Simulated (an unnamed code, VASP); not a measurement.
# MoWS4 (2H-MoS2 under 2H-WS2, AB) in two plane-wave programs, part 2 of 2

Aim: how closely do two programs agree when they are given the same cell, functional and k mesh? Of the first pair: The structure shown is the start of the unnamed-code relaxation below; VASP solves that cell, so the two are compared at the walk's first step.

VASP 6.6.1 and the unnamed code.

So far: Starting point; the unnamed code: relaxation, LDA.

### 3. VASP: single point, LDA, start cell, pair 1

Level of this step: LDA, no spin polarisation; plane waves and PAW (S, Mo_sv, W) (VASP).

The same cell, functional (in two slightly different forms), mesh and smearing now go to VASP, with its own data sets.

Lines of VASP's logs that name or quote its potential files are left out.

INCAR

```
SYSTEM = MoWS4
PREC = Accurate
ENCUT = 520
EDIFF = 1E-06
NELM = 120
ISMEAR = -1
SIGMA = 0.05
LREAL = .FALSE.
ALGO = Normal
GGA = CA
NBANDS = 28
LASPH = .TRUE.
LORBIT = 11
LWAVE = .FALSE.
LCHARG = .FALSE.
ISIF = 2
LDIPOL = .TRUE.
IDIPOL = 3
DIPOL = 0.5 0.5 0.499
LVHAR = .TRUE.
GGA_COMPAT = .FALSE.
EFERMI = MIDGAP
NELMDL = -8
KPAR = 2
```

POSCAR

```
MoWS4
1.0
    3.1800000000      0.0000000000      0.0000000000
   -1.5900000000      2.7539610000      0.0000000000
    0.0000000000      0.0000000000     50.4382180000
S Mo W
4 1 1
Direct
    0.3333333333      0.6666666667      0.4034638972
    0.3333333333      0.6666666667      0.4681489342
    0.6666666667      0.3333333333      0.5276276414
    0.6666666667      0.3333333333      0.5965361028
    0.0000000000      0.0000000000      0.4358064157
    0.3333333333      0.6666666667      0.5620818721
```

KPOINTS

```
Automatic mesh
0
Gamma
12 12 1
0 0 0
```

PAW data sets: S, Mo_sv and W (LDA family, release 64).

The run is started by

```
mpirun -np 2 vasp_std
```

Numbers of over 12 decimals in the logs are rounded to 6 here.

The log of the run:

```text
[banner, memory and clock lines left out]
running    2 mpi-ranks, on    1 nodes
 distrk:  each k-point on    1 cores,    2 groups
 distr:  one band on    1 cores,    1 groups

 POSCAR found type information on POSCAR S MoW
 POSCAR found :  3 types and       6 ions
 LDA part: xc-table for (Slater(with rela. corr.)+CA(PZ))
 , standard interpolation
|                                                                             |
|           W    W    AA    RRRRR   N    N  II  N    N   GGGG   !!!           |
|           W    W   A  A   R    R  NN   N  II  NN   N  G    G  !!!           |
|           W    W  A    A  R    R  N N  N  II  N N  N  G       !!!           |
|           W WW W  AAAAAA  RRRRR   N  N N  II  N  N N  G  GGG   !            |
|           WW  WW  A    A  R   R   N   NN  II  N   NN  G    G                |
|           W    W  A    A  R    R  N    N  II  N    N   GGGG   !!!           |
|                                                                             |
|     One of the lattice vectors is very long (>50 A), but AMIN is rather     |
|     large. This can spoil convergence since charge sloshing might occur     |
|     along the long lattice vector. If problems with convergence are         |
|     observed, try to decrease AMIN to a smaller value (e.g. 0.01).          |
|     Note: This warning only applies if the self-consistency cycle is        |
|     used.                                                                   |
|                                                                             |

 POSCAR, INCAR and KPOINTS ok, starting setup
 FFT: planning ... GRIDC
 FFT: planning ... GRID_SOFT
 FFT: planning ... GRID
 WAVECAR not read
 entering main loop
       N       E                     dE             d eps       ncg     rms          rms(c)
DAV:   1     0.317589136382E+03    0.31759E+03   -0.19001E+04  1368   0.119E+03
DAV:   2    -0.142546467417E+02   -0.33184E+03   -0.32441E+03  1548   0.246E+02
DAV:   3    -0.518612395845E+02   -0.37607E+02   -0.37272E+02  1260   0.822E+01
DAV:   4    -0.530191646013E+02   -0.11579E+01   -0.11503E+01  1576   0.158E+01
DAV:   5    -0.530459123679E+02   -0.26748E-01   -0.26720E-01  1524   0.234E+00
DAV:   6    -0.530466865874E+02   -0.77422E-03   -0.77404E-03  1604   0.382E-01
DAV:   7    -0.530467111099E+02   -0.24522E-04   -0.24519E-04  1520   0.624E-02
DAV:   8    -0.530467124124E+02   -0.13025E-05   -0.13022E-05  1392   0.121E-02    0.310E+01
DAV:   9    -0.507777728277E+02    0.22689E+01   -0.20362E+01  1408   0.236E+01    0.135E+01
DAV:  10    -0.503975536771E+02    0.38022E+00   -0.12439E+01  1348   0.194E+01    0.864E+00
DAV:  11    -0.497958847071E+02    0.60167E+00   -0.20839E+00  1344   0.869E+00    0.237E+00
DAV:  12    -0.498042860985E+02   -0.84014E-02   -0.28378E-01  1512   0.234E+00    0.806E-01
DAV:  13    -0.497936512995E+02    0.10635E-01   -0.56976E-02  1432   0.119E+00    0.486E-01
DAV:  14    -0.497934039113E+02    0.24739E-03   -0.60690E-03  1432   0.415E-01    0.352E-01
[...]
DAV:  21    -0.497930888274E+02   -0.14546E-03   -0.15375E-05  1188   0.127E-02    0.623E-03
DAV:  22    -0.497931724450E+02   -0.83618E-04   -0.64749E-06  1120   0.780E-03    0.466E-03
DAV:  23    -0.497932152781E+02   -0.42833E-04   -0.13907E-06   948   0.376E-03    0.400E-03
DAV:  24    -0.497932406214E+02   -0.25343E-04   -0.76521E-07   848   0.280E-03    0.272E-03
DAV:  25    -0.497932604767E+02   -0.19855E-04   -0.40572E-07   820   0.237E-03    0.156E-03
DAV:  26    -0.497932726569E+02   -0.12180E-04   -0.18538E-07   756   0.133E-03    0.977E-04
DAV:  27    -0.497932802277E+02   -0.75709E-05   -0.24644E-07   840   0.131E-03    0.594E-04
DAV:  28    -0.497932810280E+02   -0.80029E-06   -0.14742E-08   612   0.574E-04
   1 F= -.49793281E+02 E0= -.49793281E+02  d E =-.388023E-06
```

Parts of OUTCAR (step 3):

```text
ion  position               nearest neighbor table
   1  0.333  0.667  0.403-   5 2.46   5 2.46   5 2.46
   2  0.333  0.667  0.468-   5 2.46   5 2.46   5 2.46
   3  0.667  0.333  0.528-   6 2.53   6 2.53   6 2.53
   4  0.667  0.333  0.597-   6 2.53   6 2.53   6 2.53
   5  0.000  0.000  0.436-   1 2.46   2 2.46   1 2.46   2 2.46   1 2.46   2 2.46
   6  0.333  0.667  0.562-   3 2.53   4 2.53   3 2.53   4 2.53   3 2.53   4 2.53

  LATTYP: Found a hexagonal cell.
 ALAT       =     3.1800000000
 C/A-ratio  =    15.8610748428

 Subroutine GETGRP returns: Found  6 space group operations
 (whereof  6 operations were pure point group operations)

The static configuration has the point symmetry C_3v.

 Found     19 irreducible k-points:

   k-points           NKPTS =     19   k-points in BZ     NKDIM =     19   number of bands    NBANDS=     28

   dimension x,y,z NGX =    24 NGY =   24 NGZ =  378
   dimension x,y,z NGXF=    48 NGYF=   48 NGZF=  756

   ENCUT  =  520.0 eV  38.22 Ry    6.18 a.u.   5.91  5.91 93.78*2*pi/ulx,y,z

   NELECT =      44.0000    total number of electrons

 k-points in reciprocal lattice and weights: Automatic mesh
   0.00000000  0.00000000  0.00000000       0.007
   0.08333333  0.00000000  0.00000000       0.042
   0.16666667 -0.00000000  0.00000000       0.042
   0.25000000  0.00000000  0.00000000       0.042
   0.33333333  0.00000000  0.00000000       0.042
   0.41666667 -0.00000000  0.00000000       0.042
   0.50000000  0.00000000  0.00000000       0.021
   0.08333333  0.08333333  0.00000000       0.042
   0.16666667  0.08333333  0.00000000       0.083
[...]
0.33333333  0.25000000  0.00000000       0.083
   0.33333333  0.33333333  0.00000000       0.014

 dipolmoment           0.000000      0.000000     -0.003134 electrons x Angstroem

 average (electrostatic) potential at core
       1 -94.7752       2 -94.8002       3 -94.7376       4 -94.7175       5 -84.7803
       6 -49.2043

 E-fermi :  -2.3036

 k-point     1 :       0.0000    0.0000    0.0000
  band No.  band energies     occupation
    ...
     18      -4.3518      2.00000
     19      -3.8288      2.00000
     20      -3.8288      2.00000
     21      -3.6797      2.00000
     22      -2.9891      2.00000
     23      -0.4578      0.00000
     24      -0.4578      0.00000
     25      -0.3606      0.00000
     26      -0.3605      0.00000
     27      -0.3033      0.00000
    ...

 k-point     2 :       0.0833    0.0000    0.0000
  band No.  band energies     occupation
    ...
     18      -4.2095      2.00000
     19      -4.0064      2.00000
     20      -3.9160      2.00000
     21      -3.6608      2.00000
     22      -3.0807      2.00000
     23      -0.6750      0.00000
     24      -0.5892      0.00000
     25      -0.5550      0.00000
     26      -0.4943      0.00000
     27      -0.3980      0.00000
    ...

 k-point     3 :       0.1667   -0.0000    0.0000
  band No.  band energies     occupation
    ...
     18      -4.4176      2.00000
     19      -4.3871      2.00000
     20      -4.1311      2.00000
     21      -3.7184      2.00000
     22      -3.4220      2.00000
     23      -1.2255      0.00000
     24      -0.9457      0.00000
     25      -0.7100      0.00000
     26      -0.6198      0.00000
     27      -0.5860      0.00000
    ...

  Total       -8.5507497     -8.5507510    -16.7394918     -0.0000000      0.0000000      0.0000000
  in kB      -31.0148822    -31.0148871    -60.7167074     -0.0000000      0.0000000      0.0000000
  external PRESSURE =     -40.9154922 kB  Pullay stress =       0.0000000 kB

  energy-cutoff  :      520.00
  volume of cell :      441.72
      direct lattice vectors                 reciprocal lattice vectors
     3.180000000  0.000000000  0.000000000     0.314465409  0.181556674  0.000000000
    -1.590000000  2.753961000  0.000000000     0.000000000  0.363113348  0.000000000
     0.000000000  0.000000000 50.438218000     0.000000000  0.000000000  0.019826236

 POSITION                                       TOTAL-FORCE (eV/Angst)
 -----------------------------------------------------------------------------------
     -0.00000      1.83597     20.35000        -0.000000     -0.000000      1.689004
     -0.00000      1.83597     23.61260         0.000000      0.000000     -1.610619
      1.59000      0.91799     26.61260        -0.000000      0.000000      3.075581
      1.59000      0.91799     30.08822         0.000000     -0.000000     -3.186822
      0.00000      0.00000     21.98130         0.000000      0.000000     -0.011455
     -0.00000      1.83597     28.35041        -0.000000      0.000000      0.044311
 -----------------------------------------------------------------------------------
    total drift:                               -0.000000      0.000001     -0.000125

  FREE ENERGIE OF THE ION-ELECTRON SYSTEM (eV)
  ---------------------------------------------------
  free  energy   TOTEN  =       -49.7932810280 eV

  energy  without entropy=      -49.7932806400  energy(sigma->0) =      -49.79328083

 vacuum level on the upper side and lower side of the slab         2.910         2.975

 total charge
# of ion       s       p       d       tot
------------------------------------------
    1        1.363   2.297   0.000   3.660
    2        1.364   2.294   0.000   3.657
    3        1.365   2.266   0.000   3.631
    4        1.363   2.271   0.000   3.634
    5        2.279   6.198   3.883  12.361
    6        0.509   0.583   4.015   5.107
--------------------------------------------------
tot          8.243  15.909   7.899  32.050

[... 3 further parts left out ...]
```

This run has no spin polarisation, so a moment on Mo and W, if there is one, isn't seen.

### 4. Side by side

Known differences besides the potentials themselves: the two LDA forms differ slightly; the unnamed code cuts the interaction across the vacuum, VASP repeats the sheet with a dipole correction (LDIPOL); the data sets hold 52 valence electrons in the unnamed code (on its default PAW (the set named soft_2) files) and 44 in VASP; the cutoff is 420 eV in the unnamed code and 520 eV in VASP; VASP's log shows a relativistic correction to its local exchange, the unnamed code's none. Total energies have different zeros and are not compared.

Forces (eV/Å; atoms numbered as in POSCAR):

```
atom       unnamed x, y, z          VASP x, y, z
  S1   0.000, 0.000, 1.708   0.000, 0.000, 1.689
  S2  0.000, 0.000, -1.629  0.000, 0.000, -1.611
  S3   0.000, 0.000, 3.023   0.000, 0.000, 3.076
  S4  0.000, 0.000, -3.133  0.000, 0.000, -3.187
 Mo5  0.000, 0.000, -0.011  0.000, 0.000, -0.011
  W6   0.000, 0.000, 0.043   0.000, 0.000, 0.044
```

The forces differ by 19 meV/Å r.m.s., which is 1.6 % of the r.m.s. force of 1.180 eV/Å (both taken over all components). Where the cell holds vacuum, a pressure given here is an average over it and none of the material.

### 5. The unnamed code: relaxation, LDA

This run makes the geometry at which the two programs are then compared.

The structure compared here is the end of the unnamed-code relaxation.

This is the run of step 2 again, met here at its other cell.

### 6. VASP: single point, LDA, relaxed cell, pair 2

The same cell, functional (in two slightly different forms), mesh and smearing now go to VASP, with its own data sets.

INCAR is that of step 3.

POSCAR

```
MoWS4
1.0
    3.1254575362      0.0000000000      0.0000000000
   -1.5627287681      2.7067256248      0.0000000000
    0.0000000000      0.0000000000     50.4382179688
S Mo W
4 1 1
Direct
    0.3333333333      0.6666666667      0.4085062882
    0.3333333333      0.6666666667      0.4700314679
    0.6666666667      0.3333333333      0.5276596824
    0.6666666667      0.3333333333      0.5895685951
    0.0000000000      0.0000000000      0.4392628814
    0.3333333333      0.6666666667      0.5586359337
```

KPOINTS is that of step 3.

The run is started by

```
mpirun -np 2 vasp_std
```

The log of the run:

```text
[banner, memory and clock lines left out]
running    2 mpi-ranks, on    1 nodes
[...]
LDA part: xc-table for (Slater(with rela. corr.)+CA(PZ))
 , standard interpolation
 [... a notice as in an earlier step ...]

 POSCAR, INCAR and KPOINTS ok, starting setup
[...]
entering main loop
       N       E                     dE             d eps       ncg     rms          rms(c)
DAV:   1     0.329259785191E+03    0.32926E+03   -0.19075E+04  1368   0.119E+03
DAV:   2    -0.145287910682E+02   -0.34379E+03   -0.33373E+03  1520   0.249E+02
DAV:   3    -0.523912834233E+02   -0.37862E+02   -0.37577E+02  1240   0.835E+01
DAV:   4    -0.534892542063E+02   -0.10980E+01   -0.10909E+01  1556   0.156E+01
[...]
DAV:  26    -0.507091969809E+02   -0.43490E-05   -0.71601E-08   704   0.631E-04    0.250E-04
DAV:  27    -0.507091990958E+02   -0.21149E-05   -0.43967E-08   692   0.460E-04    0.129E-04
DAV:  28    -0.507091997034E+02   -0.60763E-06   -0.46286E-09   604   0.235E-04
   1 F= -.50709200E+02 E0= -.50709200E+02  d E =-.206518E-06
```

From OUTCAR (step 6):

```text
  Total       -0.0257755     -0.0257755      0.0119460      0.0000000      0.0000000      0.0000000
  in kB       -0.0967833     -0.0967833      0.0448553      0.0000000      0.0000000      0.0000000
  external PRESSURE =      -0.0495704 kB  Pullay stress =       0.0000000 kB

 POSITION                                       TOTAL-FORCE (eV/Angst)
 -----------------------------------------------------------------------------------
     -0.00000      1.80448     20.60433         0.000000     -0.000000     -0.014378
     -0.00000      1.80448     23.70755        -0.000000      0.000000      0.012608
      1.56273      0.90224     26.61421        -0.000000      0.000000     -0.003357
      1.56273      0.90224     29.73679         0.000000     -0.000000      0.002654
      0.00000      0.00000     22.15564         0.000000     -0.000000     -0.000181
     -0.00000      1.80448     28.17660         0.000000     -0.000000      0.002653
 -----------------------------------------------------------------------------------
    total drift:                               -0.000000      0.000000     -0.000164

  FREE ENERGIE OF THE ION-ELECTRON SYSTEM (eV)
  ---------------------------------------------------
  free  energy   TOTEN  =       -50.7091997034 eV

  energy  without entropy=      -50.7091994969  energy(sigma->0) =      -50.70919960

[... 1 part as in an earlier step ...]

[... 2 further parts left out ...]
[key lines of the parts left out:]
E-fermi :  -1.8959
```

### 7. Comparison

What differs besides the data sets and the points named for the pairs above, as far as they apply: the data sets hold 52 valence electrons in the unnamed code (on its default PAW (the set named soft_2) files) and 44 in VASP. Total energies have different zeros and are not compared.

Compared:

```
              quantity  unnamed  VASP  difference
gap on the k mesh (eV)   1.248  1.267      -0.019
```

The largest component of a force difference here is 17 meV/Å. A gap on the mesh is an upper bound, since the band edges may lie between its points; neither run holds spin-orbit coupling, which can move the band edges of a compound of W. Where the cell holds vacuum, a pressure given here is an average over it and none of the material.

### 8. What came out

```yaml
r_m_s_force_difference_single_point_lda_start_cell_pair_1: 1.6 % of the r.m.s. force
difference_in_gap_on_the_k_mesh_single_point_lda_relaxed_cell_pair_2: -0.019 eV
```

**Reading.** The r.m.s. force difference is 1.6 % of the r.m.s. force (single point, LDA, start cell, pair 1), within the 3 % picked in this series as the mark of a large difference. The data sets hold unlike numbers of valence electrons (52 in the unnamed code and 44 in VASP), so part of the differences may come from the potentials. Such differences can come from data sets, numerical settings and the points named under the comparisons, not from the functional's error against experiment.

[Lines on the potential files, build, host, timing and source positions are cut from VASP's logs without a mark.]

[Logs are printed without paths, hosts, clocks, repeated set-up lines and the standing remarks that a program may print on its own settings, such as how far it seeks lower states.]

[Hosts, paths, dates, database ids (printed as entryN), source tags and the programs' standing remarks are cut or masked in the printed files.]

[VASP runs that did not converge can be left out without a line of their own.]
